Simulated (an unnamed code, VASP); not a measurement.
# SiCl (Cl-SiSi-Cl chair, 1 layer): VASP beside the unnamed code

One calculation is typed for both programs; each brings its own data sets. How far apart do they land? Of the first pair: The structure shown is the start of the unnamed-code relaxation below; VASP solves that cell, so the two are compared at the walk's first step.

Method: plane waves, with VASP 6.6.1 beside it; PBE, in the unnamed code.

## Step 1: The starting structure

The cell holds 4 atoms: 2 Cl and 2 Si. Its edges and angles: a = 3.663 Å, b = 3.663 Å, c = 20.000 Å, α = 90.0°, β = 90.0°, γ = 120.0°. Vacuum lies along c.

## Step 2: unnamed code: relaxation, PBE

The unnamed code runs on its default PAW (the set named soft_2) files.

The two programs are compared at the cell with which this relaxation starts, whose forces are those of its first step.

Contents of input.yaml:

```yaml
crystal:
  lattice:
    - [3.663, 0.0, 0.0]
    - [-1.8315, 3.1722510541, 0.0]
    - [0.0, 0.0, 20.0]
  atoms:
    - { symbol: Cl, position: [0.6666666667, 0.3333333333, 0.375] }
    - { symbol: Si, position: [0.6666666667, 0.3333333333, 0.4815] }
    - { symbol: Si, position: [0.3333333333, 0.6666666667, 0.5185] }
    - { symbol: Cl, position: [0.3333333333, 0.6666666667, 0.625] }
kpoints:
  mp_grid: { grid: [12, 12, 1] }
hamiltonian:
  xc: pbe
scf:
  occupations: { method: fermi_dirac, width: 0.05 }
  convergence: { dr2_threshold: 1.0e-08 }
efield:
  axis: 3
  dipole_correction: true
  ramp_position: 0.97
  ramp_width: 0.04
relax:
  f_tol: 0.01
  cell: { fix: [c, alpha, beta] }
output:
  write_potential: true
  write_density: true
  volumetric_format: npy
```

Launch:

```console
dft run input.yaml --threads 2 --pin off --max-ram 4096MiB --backend cpu --events-out ev --progress --plain --runs-dir out
```

Numbers of over 12 decimals in the logs are rounded to 6 here.

What it wrote:

```text
Warning: relax.cell: scf.convergence.dr2_threshold = 1e-8 eV is looser than the 4e-10 eV advised for a relaxation that steers and ends on the stress (1e-10 eV for each atom of the cell: 4). What an SCF threshold leaves in a stress goes as its square root, and in the free energy as the threshold itself, and one threshold admits the most on a small cell: [figures from the program's tests cut] Set scf.convergence.dr2_threshold to 4e-10 eV or tighter. The threshold is an SCF's pass mark: one that does not reach it within its budget of iterations ends unconverged, or closes short of it on a stop that the run arms, and scf.convergence.dr2_threshold's page says what that costs each kind of run
Engine: dft, x86_64-unknown-linux-gnu
Pseudopotentials: kind: paw
Pseudopotential: Cl, paw, valence charge 7, recommended cutoff 420 eV (normal), Cl.paw
Pseudopotential: Si, paw, valence charge 4, recommended cutoff 420 eV (normal), Si.paw
Functional definition: PBE
  parameter kappa = 0.804
  parameter beta = 0.066725
  exchange = pbe_x(kappa = kappa, mu = beta*pi^2/3)
  correlation = pbe_c(beta = beta)
Crystal: 4 atoms, lattice volume = 232.399 Å³
Basis set: ecut = 420 eV, 4483 PW (Γ), exchange–correlation on 50×50×270 points (8 copies of the dense FFT grid, shifted against one another)
Bands: 15, of which v1, the nominal top of the filled ones, is band 11 counted from 1 (10 counted from 0)
Symmetry: 6 space group operations
k-points: 19 of 144 (time reversal used)
Non-local potential: Cl, projectors of the file, l = 0: 2, l = 1: 2, l = 2: 2
Non-local potential: Si, projectors of the file, l = 0: 2, l = 1: 2, l = 2: 2
PAW form: soft (Blöchl's): semilocal exchange-correlation on the pseudo side does not see the compensation charge
PAW one-centre angular grid: Cl, 110 points (default); XC on 64 Gauss nodes
PAW one-centre angular grid: Si, 110 points (default); XC on 64 Gauss nodes
Initial density: superposition of atomic densities (neutral atoms: chi_scale 0, normalization atom), corrected by the library's trained network
Initial wavefunctions: pseudopotential atomic-orbital guess
Functional: x = pbe(κ = 0.804, μ = 0.219515), c = pbe(β = 0.066725)
SCF iter   1: F=—  HF=-3432.861469 eV  |F-HF|=—  |Δ(HF+E_count)|=         —  Δρ=1.48e-3  dr2=6.93e-3  ethr=1.77e-3  p=-0.000 e·Å  D=-1.65e-4 V/Å  ΔV_dip=0.00 eV  dr2_dipole=7.09e-8  V_vac-E_F(+/−)=5.39/5.39 eV  ⟨swp⟩=9.7  Hψ=2353  notcnv=0
efield: sawtooth ramp at fractional position 0.9700 (set: `efield.ramp_position`, or a place that a band, a saddle search or an elastic batch's reference lends), width 0.0400; the density the first Hamiltonian is built on has a dipole p = -0.000 e·Å; the dipole correction subtracts the counter field D = -1.65e-4 V/Å, which shifts the + side's vacuum level by +0.00 eV against the − side's; the planar-averaged density in the ramp window peaks in size at 6.2e-6 e/Å³
preconditioner: auto → none  [insulator: Δε(μ)=0.991 eV  Ē_g=10.052 eV  σ=0.050 eV  W_gap=1.00  n_scr=10 (ndim 8)  ℏωp=11.4 eV  f_vac=0.583  D(μ)=0.00/eV (n_scr^D=0)  ε∞_Penn≈2.3]
SCF iter   2: F=—  HF=-3432.860283 eV  |F-HF|=—  |Δ(HF+E_count)|=   1.19e-3  Δρ=6.23e-4  dr2=9.97e-4  ethr=3.15e-5  p=0.000 e·Å  D=1.09e-6 V/Å  ΔV_dip=-0.00 eV  dr2_dipole=8.51e-8  V_vac-E_F(+/−)=5.27/5.27 eV  ⟨swp⟩=2.4  Hψ=669  notcnv=0
SCF iter   3: F=—  HF=-3432.860504 eV  |F-HF|=—  |Δ(HF+E_count)|=   2.21e-4  Δρ=3.19e-4  dr2=5.65e-4  ethr=4.53e-6  p=-0.000 e·Å  D=-1.88e-4 V/Å  ΔV_dip=0.00 eV  dr2_dipole=8.77e-7  V_vac-E_F(+/−)=5.30/5.29 eV  ⟨swp⟩=2.1  Hψ=441  notcnv=0
SCF iter   4: F=—  HF=-3432.860505 eV  |F-HF|=—  |Δ(HF+E_count)|=   1.07e-6  Δρ=1.30e-4  dr2=6.86e-5  ethr=2.57e-6  p=0.000 e·Å  D=2.27e-4 V/Å  ΔV_dip=-0.00 eV  dr2_dipole=1.67e-6  V_vac-E_F(+/−)=5.26/5.26 eV  ⟨swp⟩=2.2  Hψ=420  notcnv=0
SCF iter   5: F=—  HF=-3432.860563 eV  |F-HF|=—  |Δ(HF+E_count)|=   5.73e-5  Δρ=5.35e-5  dr2=2.02e-5  ethr=3.12e-7  p=-0.001 e·Å  D=-4.78e-4 V/Å  ΔV_dip=0.01 eV  dr2_dipole=6.76e-6  V_vac-E_F(+/−)=5.27/5.26 eV  ⟨swp⟩=2.2  Hψ=428  notcnv=0
SCF iter   6: F=—  HF=-3432.860570 eV  |F-HF|=—  |Δ(HF+E_count)|=   7.41e-6  Δρ=3.33e-5  dr2=9.11e-6  ethr=9.17e-8  p=0.000 e·Å  D=3.18e-4 V/Å  ΔV_dip=-0.01 eV  dr2_dipole=3.07e-6  V_vac-E_F(+/−)=5.26/5.27 eV  ⟨swp⟩=2.2  Hψ=413  notcnv=0
SCF iter   7: F=—  HF=-3432.860611 eV  |F-HF|=—  |Δ(HF+E_count)|=   4.07e-5  Δρ=1.70e-5  dr2=2.07e-6  ethr=4.14e-8  p=0.000 e·Å  D=1.49e-4 V/Å  ΔV_dip=-0.00 eV  dr2_dipole=6.71e-7  V_vac-E_F(+/−)=5.26/5.27 eV  ⟨swp⟩=1.1  Hψ=287  notcnv=0
[...]
Crystal: 4 atoms, lattice volume = 269.315 Å³
iter 1 solved again at ethr=7.08e-8 eV; its pass at ethr=3.10e-3 eV (dr2=1.56e-5 eV) is discarded
SCF iter   1: F=—  HF=-3433.313926 eV  |F-HF|=—  |Δ(HF+E_count)|=         —  Δρ=4.26e-5  dr2=1.72e-5  ethr=7.08e-8  p=-0.000 e·Å  D=-9.28e-6 V/Å  ΔV_dip=0.00 eV  dr2_dipole=2.79e-9  V_vac-E_F(+/−)=5.20/5.20 eV  ⟨swp⟩=2.8  Hψ=2141  notcnv=0
[...]
SCF iter   1: F=—  HF=-3433.317170 eV  |F-HF|=—  |Δ(HF+E_count)|=         —  Δρ=9.64e-5  dr2=2.55e-6  ethr=2.16e-6  p=-0.000 e·Å  D=-7.87e-6 V/Å  ΔV_dip=0.00 eV  dr2_dipole=2.11e-9  V_vac-E_F(+/−)=5.20/5.20 eV  ⟨swp⟩=2.7  Hψ=2978  notcnv=0
efield: sawtooth ramp at fractional position 0.9700 (set: `efield.ramp_position`, or a place that a band, a saddle search or an elastic batch's reference lends), width 0.0400; the density the first Hamiltonian is built on has a dipole p = -0.000 e·Å; the dipole correction subtracts the counter field D = -7.87e-6 V/Å, which shifts the + side's vacuum level by +0.00 eV against the − side's; the planar-averaged density in the ramp window peaks in size at 5.1e-7 e/Å³
eigensolver tolerance schedule: the retry pair's looser diagonalisation over-reported the residual by 185.41 of it (diagonalisation noise at 0.15 of the residual, at the tolerance the schedule requests for it); recorded, not acted on — ethr = c·dr2/N_el stays at c = 1.0e-1
preconditioner: auto → none  [insulator: Δε(μ)=1.275 eV  Ē_g=10.037 eV  σ=0.050 eV  W_gap=1.00  n_scr=10 (ndim 8)  ℏωp=10.6 eV  f_vac=0.595  D(μ)=0.00/eV (n_scr^D=0)  ε∞_Penn≈2.1]
SCF iter   2: F=—  HF=-3433.317537 eV  |F-HF|=—  |Δ(HF+E_count)|=   3.67e-4  Δρ=4.89e-5  dr2=6.72e-7  ethr=1.16e-8  p=0.000 e·Å  D=1.88e-5 V/Å  ΔV_dip=-0.00 eV  dr2_dipole=8.17e-9  V_vac-E_F(+/−)=5.20/5.20 eV  ⟨swp⟩=2.4  Hψ=522  notcnv=0
SCF iter   3: F=—  HF=-3433.317602 eV  |F-HF|=—  |Δ(HF+E_count)|=   6.52e-5  Δρ=1.06e-5  dr2=1.55e-6  ethr=3.06e-9  p=-0.000 e·Å  D=-1.27e-4 V/Å  ΔV_dip=0.00 eV  dr2_dipole=4.30e-7  V_vac-E_F(+/−)=5.20/5.20 eV  ⟨swp⟩=2.1  Hψ=476  notcnv=0  recentre
SCF iter   4: F=—  HF=-3433.317603 eV  |F-HF|=—  |Δ(HF+E_count)|=   3.54e-7  Δρ=2.45e-6  dr2=3.16e-8  ethr=3.06e-9  p=0.000 e·Å  D=1.93e-5 V/Å  ΔV_dip=-0.00 eV  dr2_dipole=8.37e-9  V_vac-E_F(+/−)=5.20/5.20 eV  ⟨swp⟩=2.3  Hψ=407  notcnv=0
SCF iter   5: F=-3433.317603 eV  HF=-3433.317603 eV  |F-HF|=4.38e-9  |Δ(HF+E_count)|=   7.25e-8  Δρ=1.30e-6  dr2=2.16e-9  ethr=4.55e-11  p=-0.000 e·Å  D=-3.13e-7 V/Å  ΔV_dip=0.00 eV  dr2_dipole=7.49e-11  V_vac-E_F(+/−)=5.20/5.20 eV  ⟨swp⟩=11.3  Hψ=2246  notcnv=0
SCF 7 converged in 5 iterations: F = -3433.317603 eV  dr2 = 2.16e-9
relax step   7: F+E_penalty+E_count = -3433.31760288 eV  Δ(F+E_penalty+E_count) = -3.463e-3 eV  max|allowed force component| = 1.180e-3 eV/Å  Δτ_max = 0.0000 Å  P = +0.016 GPa  Ω = 269.315 Å³  fix = [c, alpha, beta]  reactions: c -0.002 GPa  stress off target by 2.54e-2 GPa on what of the cell is left free  SCF on the basis re-selected at this cell (its energy is not comparable with the rows above)  (5 SCF iters)
basis re-selected at this cell: Δ(F+E_penalty+E_count) = -3.463e-3 eV, ΔP = +0.019 GPa vs the last step (what re-selecting the basis moved, of the pressure what is left beyond the Pulay correction that the steps carried, after the strain that the cell walked since its last selection, with what the two solves' SCF thresholds leave and, on support functions, any second-order correction that the steps lacked; it is no measure of the basis error at this ecutwfc). The dense FFT grid was sized anew with the basis: this SCF ran on 27×27×135 points, the steps before it on 25×25×135, so part of this shift can come from that change (see relax.cell in the input reference). [rest of the remark cut]
SCF converged after 5 iterations
Free energy (F): -3433.317603 eV
Harris-Foulkes:  -3433.317603 eV  (|F-HF|=4.38e-9)
Internal energy: -3433.317603 eV  (E = F + TS)
E sigma→0 (E₀):  -3433.317603 eV
Entropy (-TS):   -0.000000 eV (-0.000 meV/atom)
Fermi energy:    -1.849248 eV
Dipole field:    D = 0.000010 V/Å  (p = 0.000014 e·Å, saw-weighted, corrected)
Work function:   Φ+ = 5.2022 eV   Φ− = 5.2024 eV
Levels:          The Fermi level and band energies are counted from a zero that moves with the ramp; work functions are not
--- Per-component energies (eV) ---
  E_band       = -189.057547
  E_kinetic    = 402.122983
  E_local      = -5211.454376  (includes V_loc(G=0)·N_el)
  E_nonlocal   = 108.056524
  E_hartree    = 2423.291359
  E_xc         = -323.577549
  E_vxc        = -336.037339  (∫ρ·V_xc dr)
  E_paw        = -2343.766527  (= ΣΔE_a)
  E_vpaw       = 1.670307  (= ΣTr[D̂ρ^β])
  E_aug_tail   = 0.000190  (compensation charges beyond the density's cutoff)
  E_efield     = 0.000000  (sawtooth field / dipole correction)
  E_vefield    = -0.000043  (∫n·V_field dr)
  E_ewald      = 1512.009794
  E_smearing   = -0.000000  (= −TS)
  E_closure    = 0.000000  (closes the sum)
  Σ components = -3433.317603   (vs F -3433.317603, Δ=0.00e0)
--- Forces (eV/Å), atoms counted from 1 ---
  atom   1  Cl    -0.00000000    -0.00000000     0.00038846
  atom   2  Si     0.00000000    -0.00000000     0.00107977
  atom   3  Si    -0.00000000     0.00000000    -0.00118210
  atom   4  Cl     0.00000000    -0.00000000    -0.00029323
  max |Σ_I F_I| component: 7.10e-6 eV/Å
--- Stress (GPa, compression-positive) ---
        0.025358       0.000000      -0.000000
        0.000000       0.025358      -0.000000
       -0.000000      -0.000000      -0.001508
  P = ⅓ Tr σ = 0.0164 GPa (0.164 kbar)
--- Band table (eV; the first three rows and the last of 19) ---
  k-point 0: bands = [... 7 lower, -4.9066, -4.9066, -2.5120, -2.5120, -1.2374, 0.6518, 0.9897, 0.9897]
  k-point 1: bands = [... 7 lower, -4.9762, -4.9213, -2.9943, -2.6138, -0.9177, 0.7330, 1.1368, 1.2527]
  k-point 2: bands = [... 7 lower, -5.1539, -4.9642, -3.7523, -2.8400, -0.5631, 0.5013, 1.9388, 2.0321]
  k-point 18: bands = [... 7 lower, -5.7712, -5.1865, -5.1865, -4.4222, 1.4975, 1.4975, 2.5029, 3.6794]
--- Relaxed structure (6 steps of the walk, 6 accepted, 1 SCFs on fresh bases) ---
  F+E_penalty+E_count = -3433.31760288 eV   max|allowed force component| = 1.180e-3 eV/Å   (the final SCF, on the basis selected at the relaxed cell)
  cell:  # Å, volume = 269.3146 Å³
    - [3.943207, 0.0, 0]
    - [-1.971604, 3.414918, 0]
    - [0, 0, 20.0]
  atoms:
    - { symbol: Cl, position: [0.666667, 0.333333, 0.377915] }
    - { symbol: Si, position: [0.666667, 0.333333, 0.481926] }
    - { symbol: Si, position: [0.333333, 0.666667, 0.518075] }
    - { symbol: Cl, position: [0.333333, 0.666667, 0.622085] }
```

The job ended after 8.2 s (2 threads of AMD EPYC 9R45 (Zen 5), shared host; peak memory 0.52 GiB).

The column dr2 measures how far the density is from self-consistency, as an energy; F and HF (Harris–Foulkes) agree once it is small.

## Step 3: VASP: single point, PBE, start cell, pair 1

The same cell, functional, mesh and smearing now go to VASP, with its own data sets.

Lines of VASP's logs that name or quote its potential files are left out.

Contents of INCAR:

```
SYSTEM = SiCl
PREC = Accurate
ENCUT = 400
EDIFF = 1E-06
NELM = 120
ISMEAR = -1
SIGMA = 0.05
LREAL = .FALSE.
ALGO = Normal
GGA = PE
NBANDS = 17
LORBIT = 11
LWAVE = .FALSE.
LCHARG = .FALSE.
ISIF = 2
LDIPOL = .TRUE.
IDIPOL = 3
DIPOL = 0.5 0.5 0.5
LVHAR = .TRUE.
LASPH = .TRUE.
GGA_COMPAT = .FALSE.
EFERMI = MIDGAP
NELMDL = -8
```

Contents of POSCAR:

```
SiCl
1.0
    3.6630000000      0.0000000000      0.0000000000
   -1.8315000000      3.1722510000      0.0000000000
    0.0000000000      0.0000000000     20.0000000000
Cl Si
2 2
Direct
    0.6666666667      0.3333333333      0.3750000000
    0.3333333333      0.6666666667      0.6250000000
    0.6666666667      0.3333333333      0.4815000000
    0.3333333333      0.6666666667      0.5185000000
```

Contents of KPOINTS:

```
Automatic mesh
0
Gamma
12 12 1
0 0 0
```

The projector-augmented-wave data sets are Cl and Si (PBE family, release 64).

Launch:

```console
mpirun -np 1 vasp_std
```

What it wrote:

```text
[banner, memory and clock lines left out]
running    1 mpi-ranks, on    1 nodes
 distrk:  each k-point on    1 cores,    1 groups
 distr:  one band on    1 cores,    1 groups

 POSCAR found type information on POSCAR ClSi
 POSCAR found :  2 types and       4 ions
 LDA part: xc-table for (Slater+PW92), standard interpolation
 POSCAR, INCAR and KPOINTS ok, starting setup
 FFT: planning ... GRIDC
 FFT: planning ... GRID_SOFT
 FFT: planning ... GRID
 WAVECAR not read
 entering main loop
       N       E                     dE             d eps       ncg     rms          rms(c)
DAV:   1     0.149514133169E+03    0.14951E+03   -0.69259E+03   646   0.788E+02
DAV:   2     0.317173339087E+01   -0.14634E+03   -0.14143E+03   899   0.168E+02
DAV:   3    -0.166745447315E+02   -0.19846E+02   -0.19731E+02   765   0.723E+01
DAV:   4    -0.171245723484E+02   -0.45003E+00   -0.44932E+00   940   0.135E+01
DAV:   5    -0.171339314500E+02   -0.93591E-02   -0.93581E-02   908   0.195E+00
DAV:   6    -0.171343385900E+02   -0.40714E-03   -0.40714E-03  1059   0.367E-01
DAV:   7    -0.171343404103E+02   -0.18203E-05   -0.18206E-05   940   0.212E-02
DAV:   8    -0.171343404669E+02   -0.56600E-07   -0.56699E-07   874   0.329E-03    0.983E+00
DAV:   9    -0.168635175393E+02    0.27082E+00   -0.25393E-01   896   0.257E+00    0.600E+00
DAV:  10    -0.167724783275E+02    0.91039E-01   -0.32326E-01   898   0.323E+00    0.741E-01
DAV:  11    -0.167721521369E+02    0.32619E-03   -0.40433E-02   832   0.122E+00    0.565E-01
DAV:  12    -0.167723068329E+02   -0.15470E-03   -0.13464E-03  1059   0.240E-01    0.348E-01
DAV:  13    -0.167723099015E+02   -0.30686E-05   -0.49631E-04   817   0.145E-01    0.258E-01
DAV:  14    -0.167724755901E+02   -0.16569E-03   -0.57103E-04   842   0.133E-01    0.756E-02
[...]
DAV:  18    -0.167728459526E+02   -0.96750E-04   -0.28487E-05   757   0.211E-02    0.109E-02
DAV:  19    -0.167728526499E+02   -0.66973E-05   -0.16551E-06   782   0.753E-03    0.230E-03
DAV:  20    -0.167728880839E+02   -0.35434E-04   -0.33040E-06   856   0.885E-03    0.725E-03
DAV:  21    -0.167728892014E+02   -0.11175E-05   -0.31560E-07   791   0.344E-03    0.156E-03
DAV:  22    -0.167729133274E+02   -0.24126E-04   -0.97780E-07   726   0.442E-03    0.276E-03
DAV:  23    -0.167729189219E+02   -0.55945E-05   -0.18415E-07   717   0.177E-03    0.103E-03
DAV:  24    -0.167729212939E+02   -0.23720E-05   -0.94351E-08   673   0.153E-03    0.377E-04
DAV:  25    -0.167729218945E+02   -0.60063E-06   -0.14951E-08   700   0.620E-04
   1 F= -.16772922E+02 E0= -.16772921E+02  d E =-.165477E-05
```

(Continued in part 2 of 2.)

[Lines on the potential files, build, host, timing and source positions are cut from VASP's logs without a mark.]

[Logs are printed without paths, hosts, clocks, repeated set-up lines and the standing remarks that a program may print on its own settings, such as how far it seeks lower states.]

[Hosts, paths, dates, database ids (printed as entryN), source tags and the programs' standing remarks are cut or masked in the printed files.]

[VASP runs that did not converge can be left out without a line of their own.]
